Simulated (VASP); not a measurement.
Input:

```xyz
4
Lattice="3.7380 0.0000 0.0000 0.0000 3.7380 0.0000 0.0000 0.0000 3.7380" Properties=species:S:1:pos:R:3 pbc="T T T"
Cu     0.0000     1.8690     1.8690
Cu     1.8690     0.0000     1.8690
Cu     1.8690     1.8690     0.0000
Au     0.0000     0.0000     0.0000
```

The numbers are results of r2SCAN meta-GGA, VASP's PBE PAW potentials (set 64) (plane waves; VASP), not measurements. Run with 400 eV cut-off, 9×9×9 Γ-centred mesh, tetrahedra with Blöchl corrections, potentials Cu Au.

Task: Give the energies of bands 11 to 24 at the high-symmetry points, in eV from the Fermi level.

Result: 
| band | Γ | X | M | R |
|---|---|---|---|---|
| 11 | -2.47 | -3.54 | -3.53 | -3.12 |
| 12 | -2.47 | -2.80 | -3.36 | -3.12 |
| 13 | -1.87 | -2.68 | -3.36 | -1.84 |
| 14 | -1.82 | -2.68 | -2.65 | -1.84 |
| 15 | -1.82 | -2.49 | -2.64 | -1.84 |
| 16 | -1.70 | -2.49 | -2.64 | -1.79 |
| 17 | -1.70 | -2.48 | -2.50 | -1.79 |
| 18 | -1.70 | -2.42 | -2.50 | -1.78 |
| 19 | -1.54 | -2.20 | -2.38 | -1.78 |
| 20 | -1.54 | -2.11 | -2.33 | -1.78 |
| 21 | -1.54 | -1.70 | -0.61 | -1.17 |
| 22 | 1.29 | -1.54 | -0.61 | -1.11 |
| 23 | 1.29 | 6.00 | -0.52 | -1.11 |
| 24 | 1.29 | 6.00 | 0.30 | -1.11 |

It has no gap at this level: it comes out as a metal or semimetal.

The compound is Cu3Au in the L1_2 structure. It was relaxed first.
